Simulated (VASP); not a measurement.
A periodic (001) film of GaN (zinc blende) under biaxial in-plane strain, normal axis and ions relaxed with PBEsol. Gaps from PBEsol in VASP (PAW), over mesh and path in the film cell's folded zone.

```tsv
strain (%)	gap (eV)
-1	1.759
+0	1.728
+1	1.606
```

Take the slope on the side of compression and predict the gap at -3 %.

The slope is -0.031 eV per cent, which gives 1.728 + (-0.031)(-3) = 1.82 eV. The run gave 1.81 eV, -0.01 eV from the line.

Runs of the series that failed, ran out of time, didn't relax or are held back are left out.

The compound is GaN in the zinc blende structure, a metastable form; wurtzite is the usual one.
